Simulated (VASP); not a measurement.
Calculation: PBE GGA, VASP's PBE PAW potentials (set 64) (plane waves; VASP).

VASP input:

### INCAR
```
! general
SYSTEM =Ho
PREC   =Accurate
ENCUT  =480
LREAL  =F
LASPH  =T

! electronic loop
EDIFF  =1E-7
NELM   =100
ALGO   =Normal
LMAXMIX=6

! smearing
ISMEAR =1
SIGMA  =0.1

! functional
GGA    =PE

! ions
ISIF   =2

! output
LWAVE  =F
LCHARG =F
```

### POSCAR
```
Ho
1
    1.8039385620    -3.0307778999     0.0000000000
    1.8039385620     3.0307778999     0.0000000000
    0.0000000000     0.0000000000     5.3895720392
Ho
2
Direct
  0.3333330000   0.6666670000   0.2500000000
  0.6666670000   0.3333330000   0.7500000000
```

File KPOINTS:
```
Automatic mesh
0
G
 12 12 6
```

POTCAR, in this order: Ho_3 (PBE.64 set). Program: vasp_std.

The 4f electrons are frozen in the core of the lanthanide potential, so the 4f levels and their magnetism are missing.

Question: Predict the energy per atom (σ→0), pressure, largest force, band gap (on the k-mesh).

Answer: 
```
Quantity                                                    Result
------------------------  ----------------------------------------
energy per atom (σ→0)                               -4.493 eV/atom
band gap (on the k-mesh)  none (metal, semimetal or under 0.01 eV)
pressure                                                  3.02 GPa
largest force                                      0.00117 Ha/bohr
```

**OSZICAR**
```
...
DAV:   7    -0.898634986066E+01   -0.11291E-01   -0.42260E-02  7077   0.292E+00    0.326E-01
DAV:   8    -0.898611223148E+01    0.23763E-03   -0.25326E-03  6666   0.574E-01    0.668E-02
DAV:   9    -0.898612654714E+01   -0.14316E-04   -0.18512E-04  7540   0.157E-01    0.313E-02
DAV:  10    -0.898612067373E+01    0.58734E-05   -0.23289E-05  7540   0.522E-02    0.398E-02
DAV:  11    -0.898612131874E+01   -0.64501E-06   -0.18684E-06  7245   0.150E-02    0.404E-03
DAV:  12    -0.898612155156E+01   -0.23282E-06   -0.14266E-07  4050   0.542E-03    0.175E-03
DAV:  13    -0.898612150496E+01    0.46596E-07   -0.50865E-08  3686   0.755E-03
   1 F= -.89861215E+01 E0= -.89865015E+01  d E =0.113998E-02
```

The compound is Ho in the hcp structure. This cell was strained or had an atom moved on purpose.
